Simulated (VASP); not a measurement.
OSZICAR of a VASP run on Ga$_{32}$As$_{31}$P:

**OSZICAR**
```
       N       E                     dE             d eps       ncg     rms          rms(c)
DAV:   1    -0.251702773863E+03   -0.25170E+03   -0.18947E-05   776   0.913E-03    0.404E-03
RMM:   2    -0.251702773085E+03    0.77818E-06   -0.38629E-06   549   0.348E-03    0.158E-03
RMM:   3    -0.251702772908E+03    0.17725E-06   -0.20968E-06   536   0.181E-03    0.843E-04
RMM:   4    -0.251702772937E+03   -0.29517E-07   -0.33469E-07   333   0.886E-04
   1 F= -.25170277E+03 E0= -.25168037E+03  d E =-.448107E-01  mag=     1.0000
```

Problem. Which electronic solver shows in the log?

Solution. It is blocked Davidson (ALGO = Normal, or the opening steps of other solvers) and then RMM-DIIS (ALGO = Fast or VeryFast). The INCAR had ALGO = Fast.

Problem. How was spin treated?

Solution. Collinear spin (ISPIN = 2): the summary line carries one mag value, 1.00 μB in the cell.

Problem. Can the final energy be trusted as converged?

Solution. Self-consistency was reached. It stopped with EDIFF = 1E-6, NELM = 100 (PBE GGA, plane waves, VASP's PBE PAW potentials (set 64)). The cell is charged, with a uniform compensating background.  The supercell is sampled at Γ alone, which is coarse: total energies, pressure and levels can be off, energies of defects by several tenths of an eV.

The cell is a supercell with a defect, built from GaAs (zinc blende): P_As, charge -3. P has as many valence electrons as As, so the three extra electrons sit in the host's conduction band, spread over the cell, and this is no true charge state of the defect. The total moment is imposed (NUPDOWN), so this need not be the lowest spin state.
